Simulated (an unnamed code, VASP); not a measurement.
# Cross-check of C between VASP and the unnamed code

Aim: how closely do two programs agree when they are given the same cell, functional and k mesh? The cell is taken from a series of runs on this material, whose earlier steps may have relaxed, scaled, displaced or heated it; both programs get it as it stands.

Main program and level: unnamed code; plane waves, with VASP 6.6.1 beside it; PBEsol.

### Step 1. Set-up

The cell holds 2 atoms: 2 C. Cell: a = 2.409 Å, b = 2.446 Å, c = 23.800 Å, α = 90.0°, β = 90.0°, γ = 119.5°. Vacuum lies along c.

### Step 2. VASP: zone-centre phonons, PBEsol, pair 1

Second derivatives magnify differences that forces hide, and they need a tight electronic threshold.

Lines of VASP's logs that name or quote its potential files are left out.

File INCAR:

```
SYSTEM = C
PREC = Accurate
ENCUT = 600
EDIFF = 1E-08
NELM = 120
ISMEAR = 1
SIGMA = 0.2
LREAL = .FALSE.
ALGO = Normal
GGA = PS
NBANDS = 10
LORBIT = 11
LWAVE = .FALSE.
LCHARG = .FALSE.
ISIF = 2
IBRION = 8
LASPH = .TRUE.
GGA_COMPAT = .FALSE.
EFERMI = MIDGAP
NELMDL = -8
KPAR = 2
```

File POSCAR:

```
C
1.0
    2.4094759837      0.0000000000      0.0000000000
   -1.2047379918      2.1292524609      0.0000000000
    0.0000000000      0.0000000000     23.8000000000
C
2
Direct
    0.3338866852      0.6677733704      0.4201680672
    0.6661133150      0.3322266298      0.4201680672
```

File KPOINTS:

```
Automatic mesh
0
Gamma
24 24 1
0 0 0
```

The projector-augmented-wave data sets are C (PBE family, release 64).

Run with:

```
$ mpirun -np 2 vasp_std
```

Numbers of over 12 decimals in the logs are rounded to 6 here.

What it wrote:

```text
[banner, memory and clock lines left out]
running    2 mpi-ranks, on    1 nodes
 distrk:  each k-point on    1 cores,    2 groups
 distr:  one band on    1 cores,    1 groups

 POSCAR found type information on POSCAR C
 POSCAR found :  1 types and       2 ions
|                                                                             |
|               ----> ADVICE to this user running VASP <----                  |
|                                                                             |
|     You enforced a specific xc type in the INCAR file but a different       |
|     [... a line on the potential file left out ...]
|     I HOPE YOU KNOW WHAT YOU ARE DOING!                                     |
|                                                                             |

 LDA part: xc-table for (Slater+PW92), standard interpolation
 POSCAR, INCAR and KPOINTS ok, starting setup
 FFT: planning ... GRIDC
 FFT: planning ... GRID_SOFT
 FFT: planning ... GRID
 WAVECAR not read
 entering main loop
       N       E                     dE             d eps       ncg     rms          rms(c)
DAV:   1     0.655419032051E+02    0.65542E+02   -0.34555E+03  3172   0.642E+02
DAV:   2    -0.145916747581E+02   -0.80134E+02   -0.65020E+02  4504   0.121E+02
DAV:   3    -0.206188571600E+02   -0.60272E+01   -0.59426E+01  4586   0.477E+01
DAV:   4    -0.206749362300E+02   -0.56079E-01   -0.56048E-01  4958   0.493E+00
DAV:   5    -0.206753934647E+02   -0.45723E-03   -0.45721E-03  4628   0.300E-01
DAV:   6    -0.206754082332E+02   -0.14769E-04   -0.14769E-04  4846   0.294E-02
DAV:   7    -0.206754082455E+02   -0.12265E-07   -0.12276E-07  4852   0.143E-03
DAV:   8    -0.206754082462E+02   -0.69213E-09   -0.18216E-09  4896   0.116E-04    0.666E+00
DAV:   9    -0.196545628333E+02    0.10208E+01   -0.93984E-01  3752   0.577E+00    0.387E+00
DAV:  10    -0.192676307353E+02    0.38693E+00   -0.12543E+00  4284   0.659E+00    0.953E-01
DAV:  11    -0.192626349859E+02    0.49957E-02   -0.25253E-02  4138   0.108E+00    0.122E-01
DAV:  12    -0.192617097676E+02    0.92522E-03   -0.76576E-04  4598   0.167E-01    0.870E-02
DAV:  13    -0.192592216109E+02    0.24882E-02   -0.48305E-03  3962   0.286E-01    0.788E-02
DAV:  14    -0.192595415298E+02   -0.31992E-03   -0.91876E-05  4294   0.572E-02    0.323E-02
[...]
DAV:  18    -0.192611755907E+02   -0.16123E-03   -0.11188E-05  3796   0.129E-02    0.137E-03
DAV:  19    -0.192611997803E+02   -0.24190E-04   -0.69901E-07  3936   0.360E-03    0.105E-03
DAV:  20    -0.192612138827E+02   -0.14102E-04   -0.27335E-07  3660   0.243E-03    0.117E-03
DAV:  21    -0.192612158943E+02   -0.20115E-05   -0.13933E-08  4138   0.712E-04    0.194E-04
DAV:  22    -0.192612181668E+02   -0.22725E-05   -0.27148E-08  3352   0.634E-04    0.198E-04
DAV:  23    -0.192612182946E+02   -0.12784E-06   -0.57386E-10  4118   0.137E-04    0.817E-05
DAV:  24    -0.192612184028E+02   -0.10824E-06   -0.12003E-09  3514   0.137E-04    0.143E-05
DAV:  25    -0.192612184081E+02   -0.52116E-08   -0.17646E-11  4052   0.247E-05
   1 F= -.19261218E+02 E0= -.19261170E+02  d E =-.144728E-03
 Linear response reoptimize wavefunctions to high precision
DAV:   1    -0.192612184117E+02   -0.36024E-08   -0.10992E-11  3272   0.282E-05
DAV:   2    -0.192612184117E+02   -0.12960E-10    0.55663E-12  4842   0.167E-06
 Linear response DOF=           3
 Linear response progress:
  Degree of freedom:   1/  3
       N       E                     dE             d eps       ncg     rms          rms(c)
RMM:   1    -0.130807710521E+00   -0.13081E+00   -0.10495E-02 12599   0.226E+00
RMM:   2    -0.119461190823E+00    0.11347E-01   -0.48043E-03 11151   0.479E-01    0.246E-01
RMM:   3    -0.119390639001E+00    0.70552E-04   -0.94021E-04  8630   0.203E-01    0.133E-01
RMM:   4    -0.120435526135E+00   -0.10449E-02   -0.91459E-04  8580   0.201E-01    0.142E-02
RMM:   5    -0.120353110900E+00    0.82415E-04   -0.32229E-05  9405   0.326E-02    0.253E-03
RMM:   6    -0.120356239205E+00   -0.31283E-05   -0.56895E-06  9861   0.529E-03    0.741E-04
RMM:   7    -0.120347739611E+00    0.84996E-05   -0.22294E-06 10779   0.170E-03    0.257E-04
RMM:   8    -0.120349396575E+00   -0.16570E-05   -0.57017E-07 10977   0.605E-04    0.454E-05
RMM:   9    -0.120349058985E+00    0.33759E-06   -0.31436E-07 12132   0.197E-04    0.131E-05
RMM:  10    -0.120349099225E+00   -0.40239E-07   -0.46249E-07 12368   0.765E-05    0.689E-06
RMM:  11    -0.120349059113E+00    0.40112E-07    0.18711E-08 12815   0.509E-05    0.203E-06
RMM:  12    -0.120349047101E+00    0.12012E-07   -0.23623E-09 12577   0.411E-05    0.520E-07
RMM:  13    -0.120349044853E+00    0.22476E-08   -0.34537E-09 12909   0.392E-05    0.157E-07
 first order change of Fermi-energy  -0.37364E-04
 force on displaced ion       1 direction 1 : -58.852  -0.008   0.000
 Linear response progress:
  Degree of freedom:   2/  3
       N       E                     dE             d eps       ncg     rms          rms(c)
RMM:   1    -0.126578561702E+00   -0.12658E+00    0.20696E-02  6665   0.223E+00
RMM:   2    -0.118548533330E+00    0.80300E-02   -0.49631E-03  6076   0.489E-01    0.244E-01
RMM:   3    -0.118539943072E+00    0.85903E-05   -0.88961E-04  4639   0.206E-01    0.132E-01
RMM:   4    -0.119581853016E+00   -0.10419E-02   -0.88490E-04  4844   0.199E-01    0.141E-02
RMM:   5    -0.119531449486E+00    0.50404E-04   -0.19537E-05  5741   0.323E-02    0.543E-03
RMM:   6    -0.119499834957E+00    0.31615E-04   -0.74812E-07  5859   0.690E-03    0.790E-04
RMM:   7    -0.119494758173E+00    0.50768E-05   -0.14092E-07  6290   0.163E-03    0.286E-04
RMM:   8    -0.119495018246E+00   -0.26007E-06   -0.42080E-08  6007   0.525E-04    0.514E-05
RMM:   9    -0.119494692165E+00    0.32608E-06   -0.66947E-09  6436   0.185E-04    0.258E-05
RMM:  10    -0.119494864483E+00   -0.17232E-06   -0.19905E-08  6836   0.113E-04    0.146E-05
RMM:  11    -0.119494649392E+00    0.21509E-06   -0.27449E-08  7032   0.108E-04    0.150E-05
RMM:  12    -0.119494801836E+00   -0.15244E-06   -0.56659E-08  7117   0.988E-05    0.503E-06
RMM:  13    -0.119494756555E+00    0.45281E-07   -0.24726E-08  7158   0.531E-05    0.219E-06
RMM:  14    -0.119494754815E+00    0.17396E-08   -0.58922E-08  7177   0.611E-05    0.251E-06
 first order change of Fermi-energy  -0.89223E-01
 force on displaced ion       1 direction 2 :  -0.000 -57.618   0.000
 Linear response progress:
  Degree of freedom:   3/  3
       N       E                     dE             d eps       ncg     rms          rms(c)
RMM:   1    -0.150729335472E+00   -0.15073E+00    0.64413E-02  5637   0.206E+00
RMM:   2    -0.151128494662E+00   -0.39916E-03   -0.22652E-03  5568   0.317E-01    0.192E-01
RMM:   3    -0.150864011719E+00    0.26448E-03   -0.75037E-04  6000   0.171E-01    0.993E-02
RMM:   4    -0.151085318725E+00   -0.22131E-03   -0.37937E-04  5809   0.121E-01    0.181E-02
RMM:   5    -0.150916951570E+00    0.16837E-03   -0.34432E-05  5873   0.328E-02    0.268E-03
RMM:   6    -0.150918579947E+00   -0.16284E-05   -0.76712E-07  5955   0.560E-03    0.113E-03
RMM:   7    -0.150909417496E+00    0.91625E-05   -0.16009E-07  6294   0.236E-03    0.322E-04
RMM:   8    -0.150919823845E+00   -0.10406E-04   -0.91615E-08  6276   0.133E-03    0.260E-04
RMM:   9    -0.150918488666E+00    0.13352E-05   -0.11504E-08  6331   0.526E-04    0.115E-04
RMM:  10    -0.150918719614E+00   -0.23095E-06   -0.51225E-08  7009   0.658E-04    0.398E-05
RMM:  11    -0.150918818214E+00   -0.98601E-07   -0.55608E-09  7201   0.240E-04    0.274E-05
RMM:  12    -0.150918838511E+00   -0.20297E-07   -0.18489E-09  7160   0.219E-04    0.103E-05
RMM:  13    -0.150918836621E+00    0.18900E-08    0.20296E-08  7212   0.116E-04    0.519E-06
 first order change of Fermi-energy   0.35820E-04
 force on displaced ion       1 direction 3 :  -0.000  -0.001 -16.801
 Linear response finished
```

From OUTCAR (step 2):

```text
ion  position               nearest neighbor table
   1  0.334  0.668  0.420-   2 1.40   2 1.40   2 1.41
   2  0.666  0.332  0.420-   1 1.40   1 1.40   1 1.41

  LATTYP: Found a base centered orthorhombic cell.
 ALAT       =     2.4094759837
 B/A-ratio  =     1.7673987832
 C/A-ratio  =     9.8776664142

 Subroutine GETGRP returns: Found  8 space group operations
 (whereof  4 operations were pure point group operations)

The static configuration has the point symmetry C_2v.
 The point group associated with its full space group is D_2h.

 Found    157 irreducible k-points:

   k-points           NKPTS =    157   k-points in BZ     NKDIM =    157   number of bands    NBANDS=     10

   dimension x,y,z NGX =    20 NGY =   20 NGZ =  192
   dimension x,y,z NGXF=    40 NGYF=   40 NGZF=  384

   ENCUT  =  600.0 eV  44.10 Ry    6.64 a.u.   4.81  4.89 47.53*2*pi/ulx,y,z

   NELECT =       8.0000    total number of electrons

 k-points in reciprocal lattice and weights: Automatic mesh
   0.00000000  0.00000000  0.00000000       0.002
   0.04166667  0.00000000  0.00000000       0.007
   0.08333333 -0.00000000  0.00000000       0.007
   0.12500000  0.00000000  0.00000000       0.007
   0.16666667  0.00000000  0.00000000       0.007
   0.20833333  0.00000000  0.00000000       0.007
   0.25000000  0.00000000  0.00000000       0.007
   0.29166667  0.00000000  0.00000000       0.007
   0.33333333  0.00000000  0.00000000       0.007
[...]
0.08333333  0.45833333  0.00000000       0.003
   0.00000000  0.50000000  0.00000000       0.002

 average (electrostatic) potential at core
       1 -58.3732       2 -58.3732

  Total        2.4691654      0.5453915     -0.0367437      0.0000000      0.0000000      0.0000000
  in kB       32.3991817      7.1563609     -0.4821325      0.0000000      0.0000000      0.0000000
  external PRESSURE =      13.0244700 kB  Pullay stress =       0.0000000 kB

  energy-cutoff  :      600.00
  volume of cell :      122.10
      direct lattice vectors                 reciprocal lattice vectors
     2.409475984  0.000000000  0.000000000     0.415028001  0.234824197  0.000000000
    -1.204737992  2.129252461  0.000000000     0.000000000  0.469648395  0.000000000
     0.000000000  0.000000000 23.800000000     0.000000000  0.000000000  0.042016807

 POSITION                                       TOTAL-FORCE (eV/Angst)
 -----------------------------------------------------------------------------------
      0.00000      1.42186     10.00000         0.000000      0.004428      0.000000
      1.20474      0.70739     10.00000        -0.000000     -0.004428     -0.000000
 -----------------------------------------------------------------------------------
    total drift:                               -0.000000     -0.000000      0.000004

 Eigenvectors and eigenvalues of the dynamical matrix
 ----------------------------------------------------

   1 f  =   48.939316 THz   307.494790 2PiTHz 1632.439859 cm-1   202.396656 meV
             X         Y         Z           dx          dy          dz
      0.000000  1.421858 10.000000     0.707107    0.000000    0.000000
      1.204738  0.707394 10.000000    -0.707107   -0.000000    0.000000

   2 f  =   48.423259 THz   304.252309 2PiTHz 1615.226054 cm-1   200.262417 meV
             X         Y         Z           dx          dy          dz
      0.000000  1.421858 10.000000     0.000000   -0.707107   -0.000000
      1.204738  0.707394 10.000000    -0.000000    0.707107    0.000000

   3 f  =   26.148702 THz   164.297143 2PiTHz  872.226827 cm-1   108.142295 meV
             X         Y         Z           dx          dy          dz
      0.000000  1.421858 10.000000     0.000000    0.000000   -0.707107
      1.204738  0.707394 10.000000     0.000000    0.000000    0.707107

   4 f  =    0.000001 THz     0.000003 2PiTHz    0.000018 cm-1     0.000002 meV
             X         Y         Z           dx          dy          dz
      0.000000  1.421858 10.000000     0.095688    0.700602    0.000000
      1.204738  0.707394 10.000000     0.095688    0.700602    0.000000

   5 f  =    0.000000 THz     0.000002 2PiTHz    0.000008 cm-1     0.000001 meV
             X         Y         Z           dx          dy          dz
      0.000000  1.421858 10.000000    -0.700602    0.095688    0.000000
      1.204738  0.707394 10.000000    -0.700602    0.095688    0.000000

   6 f/i=    0.000000 THz     0.000001 2PiTHz    0.000005 cm-1     0.000001 meV
             X         Y         Z           dx          dy          dz
      0.000000  1.421858 10.000000     0.000000   -0.000000    0.707107
      1.204738  0.707394 10.000000     0.000000    0.000000    0.707107

 ELASTIC MODULI CONTR FROM IONIC RELAXATION (kBar)
 Direction    XX          YY          ZZ          XY          YZ          ZX
 --------------------------------------------------------------------------------
 XX         -52.0487     39.3578     -0.0034     -0.0000     -0.0000     -0.0000
 YY          39.3578    -29.7612      0.0026     -0.0000      0.0000      0.0000
 ZZ          -0.0034      0.0026     -0.0000      0.0000     -0.0000     -0.0000
 XY          -0.0000     -0.0000      0.0000    -51.0434      0.0000      0.0000
 YZ          -0.0000      0.0000     -0.0000      0.0000     -0.0000     -0.0000
 ZX          -0.0000      0.0000     -0.0000      0.0000     -0.0000     -0.0000
 --------------------------------------------------------------------------------
```

Methfessel-Paxton smearing is not meant for a cell with a gap.

(Continued in part 2 of 2.)

[Lines on the potential files, build, host, timing and source positions are cut from VASP's logs without a mark.]

[Logs are printed without paths, hosts, clocks, repeated set-up lines and the standing remarks that a program may print on its own settings, such as how far it seeks lower states.]

[Hosts, paths, dates, database ids (printed as entryN), source tags and the programs' standing remarks are cut or masked in the printed files.]

[VASP runs that did not converge can be left out without a line of their own.]
